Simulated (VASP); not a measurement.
Take AlSb (zinc blende), against free atoms with fixed spin and no zero-point term, in VASP with PAW potentials, and its cohesive energy.

### Question
One run gives 3.55 eV/atom. Which level is it?
A) RPBE
B) PBE
C) r2SCAN
D) PBE-D3(BJ)

### Answer
D, PBE-D3(BJ).  The others give 3.23 (PBE), 3.33 (r2SCAN), 2.89 (RPBE).

Only levels that ran to the end are used. Left out are those held back, those with too coarse a band path, GW runs whose mesh misses a band edge, hybrids' fits of cells that aren't cubic and levels without matching references; a question may draw on a part of the rest.
